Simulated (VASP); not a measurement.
# Mg2TeS (P1) in VASP: single point with r2SCAN

Aim: the single point of Mg2TeS with r2SCAN.

Program: VASP 6.6.1. These are calculated values, not measurements. Logs are shortened: lines on timing, memory, paths and dates and some standing lists are left out, and cuts for length are marked.

## (1) The cell of the first run

The typed cell holds 16 atoms: a = 8.584 Å, b = 8.584 Å, c = 6.981 Å, α = 90.00°, β = 90.00°, γ = 120.00°.

## (2) Single point, r2SCAN

Input file POSCAR:

```
Mg2TeS
1.0
    8.5842600000      0.0000000000      0.0000000000
   -4.2921300000      7.4341870000      0.0000000000
    0.0000000000      0.0000000000      6.9814340000
S Te Mg
4 4 8
Direct
    0.3393350899      0.1676730758      0.0142943412
    0.3259616947      0.6683061645      0.0075756643
    0.8261890087      0.1611354409      0.0130195315
    0.8400738781      0.6768067578      0.0105065807
    0.1661494546      0.3332007925      0.4909312328
    0.1663474692      0.8389109663      0.4986349509
    0.6733203221      0.3365111747      0.4945621487
    0.6673322249      0.8239473933      0.4886043469
    0.3306591503      0.1718927705      0.6608254121
    0.1585932063      0.3300543825      0.0900054344
    0.3215509964      0.6558676826      0.6597913838
    0.1707513188      0.8320753836      0.0930261605
    0.8325159372      0.1696244660      0.6494924968
    0.6691733015      0.3294184018      0.0918607839
    0.8307594516      0.6633650727      0.6542864976
    0.6717163163      0.8336801321      0.1007765740
```

Input file INCAR.step1:

```
  PREC = Accurate
  ENCUT = 580
  ISMEAR = -1
  SIGMA = 0.146
  LREAL = False
  LASPH = True
  NELM = 120
  NBANDS = 46
  GGA = PE
  ALGO = Normal
  EDIFF = 1E-5
  LWAVE = True
  LCHARG = False
  GGA_COMPAT = False
```

Input file INCAR.step2:

```
  PREC = Accurate
  ENCUT = 580
  EDIFF = 1E-6
  ISMEAR = -1
  SIGMA = 0.146
  LREAL = False
  LASPH = True
  NELM = 120
  ALGO = Normal
  ISIF = 2
  LWAVE = False
  LCHARG = True
  METAGGA = R2SCAN
  LMIXTAU = True
  LELF = True
  LVHAR = True
  NBANDS = 46
  ISTART = 1
  GGA_COMPAT = False
```

Input file KPOINTS:

```
regular mesh
0
Gamma
  3 3 2
```

Potentials or basis: VASP PAW PBE potentials, release 64 (S, Te, Mg).

Launch:

```bash
$ cat potpaw_PBE.64/S/POTCAR potpaw_PBE.64/Te/POTCAR potpaw_PBE.64/Mg/POTCAR > POTCAR
$ cp INCAR.step1 INCAR
$ mpirun -np 1 vasp_std > vasp.out
$ cp INCAR.step2 INCAR
$ mpirun -np 1 vasp_std > vasp.out
```

OUTCAR:

```text
PREC = Accurate
   ENCUT = 580
   EDIFF = 1E-6
   ISMEAR = -1
   LREAL = False
   LASPH = True
   NELM = 120
   ISIF = 2
   METAGGA = R2SCAN
   ISTART = 1

 ion  position               nearest neighbor table
   1  0.339  0.168  0.014-   9 2.47  14 2.51  12 2.55  10 2.61
   2  0.326  0.668  0.008-  11 2.43  12 2.45  10 2.58  16 2.65
   3  0.826  0.161  0.013-  14 2.48  16 2.51  10 2.53  13 2.54
   4  0.840  0.677  0.011-  15 2.49  16 2.50  12 2.53  14 2.64
   5  0.166  0.333  0.491-  11 2.67   9 2.70  13 2.72  10 2.80
   6  0.166  0.839  0.499-  15 2.72   9 2.72  11 2.76  12 2.83
[... 8 lines left out ...]
  15  0.831  0.663  0.654-   4 2.49   8 2.67   7 2.67   6 2.72
  16  0.672  0.834  0.101-   4 2.50   3 2.51   2 2.65   8 2.71

  LATTYP: Found a hexagonal cell.
 ALAT       =     8.5842600000
 C/A-ratio  =     0.8132831485

  Lattice vectors:

 A1 = (   8.5842600000,   0.0000000000,   0.0000000000)
 A2 = (  -4.2921300000,   7.4341870000,   0.0000000000)
 A3 = (   0.0000000000,   0.0000000000,   6.9814340000)

Analysis of symmetry for initial positions (statically):
=====================================================================
 Subroutine PRICEL returns:
 Original cell was already a primitive cell.

 Routine SETGRP: Setting up the symmetry group for a
 hexagonal supercell.

 Subroutine GETGRP returns: Found  1 space group operations
 (whereof  1 operations were pure point group operations)
 out of a pool of 24 trial point group operations.

The static configuration has the point symmetry C_1 .

Analysis of symmetry for dynamics (positions and initial velocities):
=====================================================================
 Subroutine PRICEL returns:
 Original cell was already a primitive cell.

 Routine SETGRP: Setting up the symmetry group for a
 hexagonal supercell.

 Subroutine GETGRP returns: Found  1 space group operations
 (whereof  1 operations were pure point group operations)
 out of a pool of 24 trial point group operations.

The dynamic configuration has the point symmetry C_1 .

 Subroutine INISYM returns: Found  1 space group operations
 (whereof  1 operations are pure point group operations),
 and found     1 'primitive' translations

----------------------------------------------------------------------------------------

                                     Primitive cell

  volume of cell :     445.5341

  direct lattice vectors                    reciprocal lattice vectors
     8.584260000  0.000000000  0.000000000     0.116492278  0.067256850  0.000000000
    -4.292130000  7.434187000  0.000000000     0.000000000  0.134513700  0.000000000
     0.000000000  0.000000000  6.981434000     0.000000000  0.000000000  0.143237048

  length of vectors
     8.584260000  8.584259798  6.981434000     0.134513697  0.134513700  0.143237048

  position of ions in fractional coordinates (direct lattice)
     0.339335090  0.167673076  0.014294341
     0.325961695  0.668306165  0.007575664
     0.826189009  0.161135441  0.013019531
     0.840073878  0.676806758  0.010506581
     0.166149455  0.333200793  0.490931233
     0.166347469  0.838910966  0.498634951
[... 8 lines left out ...]
     0.830759452  0.663365073  0.654286498
     0.671716316  0.833680132  0.100776574

  ion indices of the primitive-cell ions
   primitive index   ion index
                 1           1
                 2           2
                 3           3
                 4           4
                 5           5
                 6           6
[... 8 lines left out ...]
                15          15
                16          16

----------------------------------------------------------------------------------------

 KPOINTS: regular mesh

Automatic generation of k-mesh.
 Grid dimensions read from file:
 generate k-points for:    3    3    2

 Generating k-lattice:

  Cartesian coordinates                     Fractional coordinates (reciprocal lattice)
     0.038830759  0.022418950  0.000000000     0.333333333  0.000000000  0.000000000
     0.000000000  0.044837900  0.000000000     0.000000000  0.333333333  0.000000000
     0.000000000  0.000000000  0.071618524     0.000000000  0.000000000  0.500000000

  Length of vectors
     0.044837899  0.044837900  0.071618524

  Shift w.r.t. Gamma in fractional coordinates (k-lattice)
     0.000000000  0.000000000  0.000000000

 Subroutine IBZKPT returns following result:
 ===========================================

 Found     10 irreducible k-points:

 Following reciprocal coordinates:
            Coordinates               Weight
  0.000000  0.000000  0.000000      1.000000
  0.333333  0.000000  0.000000      2.000000
  0.000000  0.333333  0.000000      2.000000
 -0.333333  0.333333  0.000000      2.000000
  0.333333  0.333333  0.000000      2.000000
  0.000000  0.000000  0.500000      1.000000
  0.333333  0.000000  0.500000      2.000000
  0.000000  0.333333  0.500000      2.000000
 -0.333333  0.333333  0.500000      2.000000
  0.333333  0.333333  0.500000      2.000000
   k-points           NKPTS =     10   k-points in BZ     NKDIM =     10   number of bands    NBANDS=     46
   number of dos      NEDOS =    301   number of ions     NIONS =     16
   total plane-waves  NPLWV = 274400
   dimension x,y,z NGX =    70 NGY =   70 NGZ =   56
   dimension x,y,z NGXF=   140 NGYF=  140 NGZF=  112
   ions per type =               4   4   8
   NGX,Y,Z   is equivalent  to a cutoff of  13.56, 13.56, 13.34 a.u.
   NGXF,Y,Z  is equivalent  to a cutoff of  27.11, 27.11, 26.67 a.u.
 SYSTEM =  unknown system
   PREC   = accura    normal or accurate (medium, high low for compatibility)
   ISTART =      1    job   : 0-new  1-cont  2-samecut
   ICHARG =      0    charge: 1-file 2-atom 10-const
   ISPIN  =      1    spin polarized calculation?
   LNONCOLLINEAR =      F non collinear calculations
   LSORBIT =      F    spin-orbit coupling
   LASPH  =      T    aspherical Exc in radial PAW
   ENCUT  =  580.0 eV  42.63 Ry    6.53 a.u.  16.86 16.86 13.71*2*pi/ulx,y,z
   NELM   =    120;   NELMIN=  2; NELMDL=  0     # of ELM steps
   EDIFF  = 0.1E-05   stopping-criterion for ELM
   LREAL  =      F    real-space projection
   EDIFFG = 0.1E-04   stopping-criterion for IOM
   NSW    =      0    number of steps for IOM
   IBRION =     -1    ionic relax: 0-MD 1-quasi-New 2-CG
   NFREE  =      0    steps in history (QN), initial steepest desc. (CG)
   ISIF   =      2    stress and relaxation
   ISYM   =      2    0-nonsym 1-usesym 2-fastsym
   POTIM  = 0.5000    time-step for ionic-motion
   TEBEG  =    0.0;   TEEND  =   0.0 temperature during run
   PSTRESS=    0.0 pullay stress
   NELECT =      64.0000    total number of electrons
   NUPDOWN=      -1.0000    fix difference up-down
   EMIN   =  10.00;   EMAX   =-10.00  energy-range for DOS
   EFERMI =   0.00;   METHOD = LEGACY
   ISMEAR =    -1;   SIGMA  =   0.15  broadening in eV -4-tet -1-fermi 0-gaus
   EFERMI_NEDOS =   21; number of points for ismear=-14 and -15
   IALGO  =     38    algorithm
   IMIX   =      4    mixing-type and parameters
     AMIX     =   0.40;   BMIX     =  1.00
     AMIX_MAG =   1.60;   BMIX_MAG =  1.00
  volume/ion in A,a.u.               =      27.85       187.91
  Fermi-wavevector in a.u.,A,eV,Ry     =   0.857382  1.620218 10.001702  0.735104
  Thomas-Fermi vector in A             =   1.974427
   LORBIT       =      0    0 simple, 1 ext, 2 COOP (PROOUT), +10 PAW based schemes
   METAGGA = R2SCAN    functional components
   LHFCALC =     F    Hartree Fock is set to
   AEXX    =    0.0000 exact exchange contribution
   IVDW    =     0    specifies the selected vdW correction
   LEPSILON=     F    determine dielectric tensor
   LRPA    =     F    only Hartree local field effects (RPA)
 non-spin polarized calculation
  energy-cutoff  :      580.00
  volume of cell :      445.53
 maximum number of plane-waves:     14211
 NGX is ok and might be reduce to    70
   NGX = 33   NGY = 33   NGZ = 27

 number of electron      64.0000000 magnetization

 Free energy of the ion-electron system (eV)
  ---------------------------------------------------
  ext. energy  EPLUGINS =         0.00000000
  ---------------------------------------------------
  free energy    TOTEN  =      -187.25558906 eV

  energy without entropy =     -187.25500670  energy(sigma->0) =     -187.25529788

 E-fermi :   3.4128     XC(G=0):  -8.4888

 val. band max:        2.2825622404   @ k =   0.0000   0.0000   0.0000
 cond. band min:       4.3185359934   @ k =   0.0000   0.0000   0.0000
 fundamental gap:      2.0359737530
 Fermi energy:         3.4128238563

 k-point     1 :       0.0000    0.0000    0.0000
  band No.  band energies     occupation
      1     -10.5610      2.00000
      2     -10.2804      2.00000
      3     -10.2008      2.00000
      4     -10.1184      2.00000
      5      -8.4410      2.00000
      6      -7.9500      2.00000
[... 36 lines left out ...]
     43       6.8813      0.00000
     44       8.2556      0.00000

 k-point     2 :       0.3333    0.0000    0.0000
  band No.  band energies     occupation
      1     -10.4900      2.00000
      2     -10.3355      2.00000
      3     -10.2023      2.00000
      4     -10.1450      2.00000
      5      -8.3227      2.00000
      6      -8.0561      2.00000
[... 36 lines left out ...]
     43       7.6784      0.00000
     44       7.9793      0.00000

 k-point     3 :       0.0000    0.3333    0.0000
  band No.  band energies     occupation
      1     -10.4933      2.00000
      2     -10.3222      2.00000
      3     -10.2221      2.00000
      4     -10.1351      2.00000
      5      -8.3324      2.00000
      6      -7.9868      2.00000
[... 318 lines left out ...]
     43       7.4755      0.00000
     44       7.5627      0.00000

 k-point    10 :       0.3333    0.3333    0.5000
  band No.  band energies     occupation
      1     -10.4200      2.00000
      2     -10.3282      2.00000
      3     -10.2587      2.00000
      4     -10.1209      2.00000
      5      -8.2503      2.00000
      6      -8.1329      2.00000
[... 36 lines left out ...]
     43       7.3098      0.00000
     44       7.4397      0.00000
 [bands above 44 left out]

------------------------ aborting loop because EDIFF is reached ----------------------------------------

  FORCE on cell =-STRESS in cart. coord.  units (eV):
  Direction    XX          YY          ZZ          XY          YZ          ZX
  --------------------------------------------------------------------------------------
  -------------------------------------------------------------------------------------
  Total        0.1279158     -0.2865459     -1.0032628     -1.4084525      0.3389464      0.5858848
  in kB        0.4599958     -1.0304427     -3.6078155     -5.0649109      1.2188790      2.1068898
  external PRESSURE =      -1.3927541 kB  Pullay stress =       0.0000000 kB

 VOLUME and BASIS-vectors are now :
 -----------------------------------------------------------------------------
  energy-cutoff  :      580.00
  volume of cell :      445.53
      direct lattice vectors                 reciprocal lattice vectors
     8.584260000  0.000000000  0.000000000     0.116492278  0.067256850  0.000000000
    -4.292130000  7.434187000  0.000000000     0.000000000  0.134513700  0.000000000
     0.000000000  0.000000000  6.981434000     0.000000000  0.000000000  0.143237048

 POSITION                                       TOTAL-FORCE (eV/Angst)
 -----------------------------------------------------------------------------------
      2.19327      1.24651      0.09979        -0.308962      0.111683     -0.275735
     -0.07032      4.96831      0.05289         0.498894     -0.317587     -0.029226
      6.40061      1.19791      0.09089         0.235934      0.130565     -0.538951
      4.30647      5.03151      0.07335         0.024282     -0.440191     -0.303872
     -0.00387      2.47708      3.42740        -0.056891     -0.129737      0.040095
     -2.17274      6.23662      3.48119         0.231820     -0.079721      0.017756
[... 8 lines left out ...]
      4.28421      4.93158      4.56786         0.207216      0.216299      0.359279
      2.18792      6.19773      0.70357        -0.209521     -0.137470     -0.278692
 -----------------------------------------------------------------------------------
    total drift:                               -0.000053      0.000074      0.005635

  FREE ENERGIE OF THE ION-ELECTRON SYSTEM (eV)
  ---------------------------------------------------
  free  energy   TOTEN  =      -187.2555890565 eV

  energy  without entropy=     -187.2550066985  energy(sigma->0) =     -187.25529788
```

Run time: 14 min. Hardware: 1 thread of Oxide Virtual Turin-like, shared host; peak memory 0.74 GiB.

Results:

```yaml
Free_energy: -187.2556 eV
Pressure: -0.1 GPa
Largest_force: 0.894 eV/Å
Band_gap_on_the_k_mesh: 2.04 eV
```

Forces in eV/Å, atoms in the order of the input:
```
S   -0.309  0.112 -0.276
S    0.499 -0.318 -0.029
S    0.236  0.131 -0.539
S    0.024 -0.440 -0.304
Te  -0.057 -0.130  0.040
Te   0.232 -0.080  0.018
Te  -0.458 -0.244 -0.003
Te  -0.603  0.285  0.597
Mg   0.393 -0.073  0.043
Mg   0.185  0.077  0.028
Mg   0.137  0.598 -0.196
Mg  -0.284  0.198  0.162
Mg   0.168 -0.534  0.297
Mg  -0.161  0.341  0.083
Mg   0.207  0.216  0.359
Mg  -0.210 -0.137 -0.279
```

Levels at points of the mesh, in eV from the valence-band top:
| k point | band 30 | band 31 | band 32 | band 33 | band 34 | band 35 |
| --- | --- | --- | --- | --- | --- | --- |
| (0.00, 0.00, 0.00) | -0.72 | -0.09 | 0.00 | 2.04 | 3.28 | 3.37 |
| (0.00, 0.00, 0.50) | -0.86 | -0.13 | -0.03 | 3.14 | 3.20 | 3.25 |

Caveat: the k points lie up to 0.45 Å⁻¹ apart; the atoms stand as in a frame of molecular dynamics; the PAW data sets were made with another functional, which shifts forces and pressure a little; spin-orbit coupling is left out, which moves the levels of the heavy elements.
